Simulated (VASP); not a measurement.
# HfRu (Pm-3m) in VASP: single point with r2SCAN

Aim: the single point of HfRu with r2SCAN.

All numbers are computed with VASP 6.6.1; they aren't measurements. Logs are shortened: lines on timing, memory, paths and dates and some standing lists are left out, and cuts for length are marked.

### Step 1. The cell of the first run

Symmetry: Pm-3m, No. 221, cubic system. Conventional cell: a = 3.393 Å, b = 3.393 Å, c = 3.393 Å, α = 90.00°, β = 90.00°, γ = 90.00°. Ru (site symmetry m-3m) has 8 Hf at 2.94 Å and 6 Ru at 3.39 Å within 3.9 Å. Within 3.9 Å of Hf (site symmetry m-3m) lie 8 Ru at 2.94 Å and 6 Hf at 3.39 Å.

### Step 2. Single point, r2SCAN

File POSCAR:

```
HfRu
1.0
    3.3932580000      0.0000000000      0.0000000000
    0.0000000000      3.3932580000      0.0000000000
    0.0000000000      0.0000000000      3.3932580000
Ru Hf
1 1
Direct
    0.0000000000      0.0000000000      0.0000000000
    0.5000000000      0.5000000000      0.5000000000
```

File INCAR.step1:

```
ALGO = Normal
EDIFF = 1E-5
ENCUT = 550
GGA = PE
GGA_COMPAT = F
ISMEAR = -1
LASPH = T
LCHARG = F
LREAL = F
LWAVE = T
NBANDS = 19
NELM = 120
PREC = Accurate
SIGMA = 0.1
```

File INCAR.step2:

```
ALGO = Normal
EDIFF = 1E-6
ENCUT = 550
GGA_COMPAT = F
ISIF = 2
ISMEAR = -1
ISTART = 1
LASPH = T
LCHARG = T
LELF = T
LMIXTAU = T
LREAL = F
LVHAR = T
LWAVE = F
METAGGA = R2SCAN
NBANDS = 19
NELM = 120
PREC = Accurate
SIGMA = 0.1
```

File KPOINTS:

```
k-points
0
Gamma
  10 10 10
```

Potentials or basis: VASP PAW PBE potentials, release 64 (Ru_pv, Hf_pv).

Run with:

```bash
cat potpaw_PBE.64/Ru_pv/POTCAR potpaw_PBE.64/Hf_pv/POTCAR > POTCAR
cp INCAR.step1 INCAR
mpirun -np 1 vasp_std > vasp.out
cp INCAR.step2 INCAR
mpirun -np 1 vasp_std > vasp.out
```

OUTCAR:

```text
EDIFF = 1E-6
   ENCUT = 550
   ISIF = 2
   ISMEAR = -1
   ISTART = 1
   LASPH = T
   LREAL = F
   METAGGA = R2SCAN
   NELM = 120
   PREC = Accurate

 ion  position               nearest neighbor table
   1  0.000  0.000  0.000-   2 2.94   2 2.94   2 2.94   2 2.94   2 2.94   2 2.94   2 2.94   2 2.94

   2  0.500  0.500  0.500-   1 2.94   1 2.94   1 2.94   1 2.94   1 2.94   1 2.94   1 2.94   1 2.94

  LATTYP: Found a simple cubic cell.
 ALAT       =     3.3932580000

  Lattice vectors:

 A1 = (   3.3932580000,   0.0000000000,   0.0000000000)
 A2 = (   0.0000000000,   3.3932580000,   0.0000000000)
 A3 = (   0.0000000000,   0.0000000000,   3.3932580000)

Analysis of symmetry for initial positions (statically):
=====================================================================
 Subroutine PRICEL returns:
 Original cell was already a primitive cell.

 Routine SETGRP: Setting up the symmetry group for a
 simple cubic supercell.

 Subroutine GETGRP returns: Found 48 space group operations
 (whereof 48 operations were pure point group operations)
 out of a pool of 48 trial point group operations.

The static configuration has the point symmetry O_h .

Analysis of symmetry for dynamics (positions and initial velocities):
=====================================================================
 Subroutine PRICEL returns:
 Original cell was already a primitive cell.

 Routine SETGRP: Setting up the symmetry group for a
 simple cubic supercell.

 Subroutine GETGRP returns: Found 48 space group operations
 (whereof 48 operations were pure point group operations)
 out of a pool of 48 trial point group operations.

The dynamic configuration has the point symmetry O_h .

 Subroutine INISYM returns: Found 48 space group operations
 (whereof 48 operations are pure point group operations),
 and found     1 'primitive' translations

----------------------------------------------------------------------------------------

                                     Primitive cell

  volume of cell :      39.0707

  direct lattice vectors                    reciprocal lattice vectors
     3.393258000  0.000000000  0.000000000     0.294702024  0.000000000  0.000000000
     0.000000000  3.393258000  0.000000000     0.000000000  0.294702024  0.000000000
     0.000000000  0.000000000  3.393258000     0.000000000  0.000000000  0.294702024

  length of vectors
     3.393258000  3.393258000  3.393258000     0.294702024  0.294702024  0.294702024

  position of ions in fractional coordinates (direct lattice)
     0.000000000  0.000000000  0.000000000
     0.500000000  0.500000000  0.500000000

  ion indices of the primitive-cell ions
   primitive index   ion index
                 1           1
                 2           2

----------------------------------------------------------------------------------------

 KPOINTS: k-points

Automatic generation of k-mesh.
 Grid dimensions read from file:
 generate k-points for:   10   10   10

 Generating k-lattice:

  Cartesian coordinates                     Fractional coordinates (reciprocal lattice)
     0.029470202  0.000000000  0.000000000     0.100000000  0.000000000  0.000000000
     0.000000000  0.029470202  0.000000000     0.000000000  0.100000000  0.000000000
     0.000000000  0.000000000  0.029470202     0.000000000  0.000000000  0.100000000

  Length of vectors
     0.029470202  0.029470202  0.029470202

  Shift w.r.t. Gamma in fractional coordinates (k-lattice)
     0.000000000  0.000000000  0.000000000

 Subroutine IBZKPT returns following result:
 ===========================================

 Found     56 irreducible k-points:

 Following reciprocal coordinates:
            Coordinates               Weight
  0.000000  0.000000  0.000000      1.000000
  0.100000  0.000000  0.000000      6.000000
  0.200000  0.000000  0.000000      6.000000
  0.300000  0.000000  0.000000      6.000000
  0.400000  0.000000  0.000000      6.000000
  0.500000  0.000000  0.000000      3.000000
[... 16 lines left out ...]
  0.200000  0.100000  0.100000     24.000000
  0.300000  0.100000  0.100000     24.000000
 [... further k-points ...]
   k-points           NKPTS =     56   k-points in BZ     NKDIM =     56   number of bands    NBANDS=     19
   number of dos      NEDOS =    301   number of ions     NIONS =      2
   total plane-waves  NPLWV =  21952
   dimension x,y,z NGX =    28 NGY =   28 NGZ =   28
   dimension x,y,z NGXF=    56 NGYF=   56 NGZF=   56
   ions per type =               1   1
   NGX,Y,Z   is equivalent  to a cutoff of  13.72, 13.72, 13.72 a.u.
   NGXF,Y,Z  is equivalent  to a cutoff of  27.44, 27.44, 27.44 a.u.
 SYSTEM =  unknown system
   PREC   = accura    normal or accurate (medium, high low for compatibility)
   ISTART =      1    job   : 0-new  1-cont  2-samecut
   ICHARG =      0    charge: 1-file 2-atom 10-const
   ISPIN  =      1    spin polarized calculation?
   LNONCOLLINEAR =      F non collinear calculations
   LSORBIT =      F    spin-orbit coupling
   LASPH  =      T    aspherical Exc in radial PAW
   ENCUT  =  550.0 eV  40.42 Ry    6.36 a.u.   6.49  6.49  6.49*2*pi/ulx,y,z
   NELM   =    120;   NELMIN=  2; NELMDL=  0     # of ELM steps
   EDIFF  = 0.1E-05   stopping-criterion for ELM
   LREAL  =      F    real-space projection
   EDIFFG = 0.1E-04   stopping-criterion for IOM
   NSW    =      0    number of steps for IOM
   IBRION =     -1    ionic relax: 0-MD 1-quasi-New 2-CG
   NFREE  =      0    steps in history (QN), initial steepest desc. (CG)
   ISIF   =      2    stress and relaxation
   ISYM   =      2    0-nonsym 1-usesym 2-fastsym
   POTIM  = 0.5000    time-step for ionic-motion
   TEBEG  =    0.0;   TEEND  =   0.0 temperature during run
   PSTRESS=    0.0 pullay stress
   NELECT =      24.0000    total number of electrons
   NUPDOWN=      -1.0000    fix difference up-down
   EMIN   =  10.00;   EMAX   =-10.00  energy-range for DOS
   EFERMI =   0.00;   METHOD = LEGACY
   ISMEAR =    -1;   SIGMA  =   0.10  broadening in eV -4-tet -1-fermi 0-gaus
   EFERMI_NEDOS =   21; number of points for ismear=-14 and -15
   IALGO  =     38    algorithm
   IMIX   =      4    mixing-type and parameters
     AMIX     =   0.40;   BMIX     =  1.00
     AMIX_MAG =   1.60;   BMIX_MAG =  1.00
  volume/ion in A,a.u.               =      19.54       131.83
  Fermi-wavevector in a.u.,A,eV,Ry     =   1.391645  2.629827 26.350062  1.936675
  Thomas-Fermi vector in A             =   2.515464
   LORBIT       =      0    0 simple, 1 ext, 2 COOP (PROOUT), +10 PAW based schemes
   METAGGA = R2SCAN    functional components
   LHFCALC =     F    Hartree Fock is set to
   AEXX    =    0.0000 exact exchange contribution
   IVDW    =     0    specifies the selected vdW correction
   LEPSILON=     F    determine dielectric tensor
   LRPA    =     F    only Hartree local field effects (RPA)
 non-spin polarized calculation
  energy-cutoff  :      550.00
  volume of cell :       39.07
 maximum number of plane-waves:      1189
 NGX is ok and might be reduce to    28
   NGX = 13   NGY = 13   NGZ = 13

 number of electron      24.0000005 magnetization

 Free energy of the ion-electron system (eV)
  ---------------------------------------------------
  ext. energy  EPLUGINS =         0.00000000
  ---------------------------------------------------
  free energy    TOTEN  =       -71.92636000 eV

  energy without entropy =      -71.90790305  energy(sigma->0) =      -71.91713152

 E-fermi :   6.9458     XC(G=0): -12.9463

 val. band max:        6.8785708423   @ k =   0.5000   0.1000   0.0000
 cond. band min:       6.9920030904   @ k =   0.5000   0.5000   0.0000
 fundamental gap:      0.1134322481
 Fermi energy:         6.9457838987

 k-point     1 :       0.0000    0.0000    0.0000
  band No.  band energies     occupation
      1     -36.9605      2.00000
      2     -36.9605      2.00000
      3     -36.9605      2.00000
      4     -25.2646      2.00000
      5     -25.2646      2.00000
      6     -25.2646      2.00000
[... 11 lines left out ...]
     18      14.5679      0.00000
     19      14.5679      0.00000

 k-point     2 :       0.1000    0.0000    0.0000
  band No.  band energies     occupation
      1     -36.9654      2.00000
      2     -36.9599      2.00000
      3     -36.9599      2.00000
      4     -25.2873      2.00000
      5     -25.2637      2.00000
      6     -25.2637      2.00000
[... 11 lines left out ...]
     18      13.9466      0.00000
     19      15.4674      0.00000

 k-point     3 :       0.2000    0.0000    0.0000
  band No.  band energies     occupation
      1     -36.9781      2.00000
      2     -36.9583      2.00000
      3     -36.9583      2.00000
      4     -25.3463      2.00000
      5     -25.2614      2.00000
      6     -25.2614      2.00000
[... 11 lines left out ...]
     18      12.7855      0.00000
     19      16.1246      0.00000

 k-point     4 :       0.3000    0.0000    0.0000
  band No.  band energies     occupation
      1     -36.9937      2.00000
      2     -36.9562      2.00000
      3     -36.9562      2.00000
      4     -25.4184      2.00000
      5     -25.2586      2.00000
      6     -25.2586      2.00000
[... 11 lines left out ...]
     18      12.1320      0.00000
     19      16.1246      0.00000

 k-point     5 :       0.4000    0.0000    0.0000
  band No.  band energies     occupation
      1     -37.0064      2.00000
      2     -36.9546      2.00000
      3     -36.9546      2.00000
      4     -25.4760      2.00000
      5     -25.2564      2.00000
      6     -25.2564      2.00000
[... 11 lines left out ...]
     18      12.2478      0.00000
     19      16.1245      0.00000

 k-point     6 :       0.5000    0.0000    0.0000
  band No.  band energies     occupation
      1     -37.0111      2.00000
      2     -36.9539      2.00000
      3     -36.9539      2.00000
      4     -25.4978      2.00000
      5     -25.2555      2.00000
      6     -25.2555      2.00000
[... 11 lines left out ...]
     18      12.4351      0.00000
     19      16.1245      0.00000

 k-point     7 :       0.1000    0.1000    0.0000
  band No.  band energies     occupation
      1     -36.9654      2.00000
      2     -36.9643      2.00000
      3     -36.9593      2.00000
      4     -25.2892      2.00000
      5     -25.2830      2.00000
      6     -25.2627      2.00000
[... 11 lines left out ...]
     18      14.4392      0.00000
     19      15.1319      0.00000

 k-point     8 :       0.2000    0.1000    0.0000
  band No.  band energies     occupation
      1     -36.9777      2.00000
      2     -36.9633      2.00000
      3     -36.9577      2.00000
      4     -25.3446      2.00000
      5     -25.2825      2.00000
      6     -25.2601      2.00000
[... 256 lines left out ...]
 k-point    20 :       0.5000    0.4000    0.0000
  band No.  band energies     occupation
      1     -37.0114      2.00000
      2     -37.0059      2.00000
      3     -36.9494      2.00000
      4     -25.4569      2.00000
      5     -25.4341      2.00000
      6     -25.2355      2.00000
[... 11 lines left out ...]
     18      12.4354      0.00000
     19      15.7013      0.00000

 k-point    21 :       0.5000    0.5000    0.0000
  band No.  band energies     occupation
      1     -37.0114      2.00000
      2     -37.0114      2.00000
      3     -36.9490      2.00000
      4     -25.4525      2.00000
      5     -25.4525      2.00000
      6     -25.2333      2.00000
[... 11 lines left out ...]
     18      12.3600      0.00000
     19      15.3874      0.00000

 k-point    22 :       0.1000    0.1000    0.1000
  band No.  band energies     occupation
      1     -36.9647      2.00000
      2     -36.9647      2.00000
      3     -36.9633      2.00000
      4     -25.2902      2.00000
      5     -25.2821      2.00000
      6     -25.2821      2.00000
[... 11 lines left out ...]
     18      15.3272      0.00000
     19      15.3272      0.00000

 k-point    23 :       0.2000    0.1000    0.1000
  band No.  band energies     occupation
      1     -36.9773      2.00000
      2     -36.9630      2.00000
      3     -36.9625      2.00000
      4     -25.3428      2.00000
      5     -25.2824      2.00000
      6     -25.2799      2.00000
[... 11 lines left out ...]
     18      14.0990      0.00000
     19      16.1243      0.00000

 k-point    24 :       0.3000    0.1000    0.1000
  band No.  band energies     occupation
      1     -36.9933      2.00000
      2     -36.9610      2.00000
      3     -36.9609      2.00000
      4     -25.4125      2.00000
      5     -25.2772      2.00000
      6     -25.2772      2.00000
[... 11 lines left out ...]
     18      13.0259      0.00000
     19      16.1245      0.00000

 [... further k-points ...]

------------------------ aborting loop because EDIFF is reached ----------------------------------------

  FORCE on cell =-STRESS in cart. coord.  units (eV):
  Direction    XX          YY          ZZ          XY          YZ          ZX
  --------------------------------------------------------------------------------------
  -------------------------------------------------------------------------------------
  Total       -5.7328542     -5.7328542     -5.7328542      0.0000000      0.0000000      0.0000000
  in kB     -235.0882026   -235.0882026   -235.0882026      0.0000000      0.0000000      0.0000000
  external PRESSURE =    -235.0882026 kB  Pullay stress =       0.0000000 kB

 VOLUME and BASIS-vectors are now :
 -----------------------------------------------------------------------------
  energy-cutoff  :      550.00
  volume of cell :       39.07
      direct lattice vectors                 reciprocal lattice vectors
     3.393258000  0.000000000  0.000000000     0.294702024  0.000000000  0.000000000
     0.000000000  3.393258000  0.000000000     0.000000000  0.294702024  0.000000000
     0.000000000  0.000000000  3.393258000     0.000000000  0.000000000  0.294702024

 POSITION                                       TOTAL-FORCE (eV/Angst)
 -----------------------------------------------------------------------------------
      0.00000      0.00000      0.00000         0.000000      0.000000      0.000000
      1.69663      1.69663      1.69663         0.000000      0.000000      0.000000
 -----------------------------------------------------------------------------------
    total drift:                               -0.000000      0.000000      0.000000

  FREE ENERGIE OF THE ION-ELECTRON SYSTEM (eV)
  ---------------------------------------------------
  free  energy   TOTEN  =       -71.9263600013 eV

  energy  without entropy=      -71.9079030481  energy(sigma->0) =      -71.91713152
```

Run time: 5.7 min. Hardware: 1 thread of Intel Xeon (Emerald Rapids), shared host; peak memory 0.2 GiB.

Results:

- Free energy: -71.9264 eV
- Pressure: -23.5 GPa
- Band gap on the k mesh: zero (bands 12 and 13 overlap by 1.09 eV)

Caveat: the cell stands under tension; the PAW data sets were made with another functional, which shifts forces and pressure a little; spin-orbit coupling is left out, which moves the levels of the heavy elements.

The gap in the log of VASP goes by the Fermi energy; the results here count the filled bands.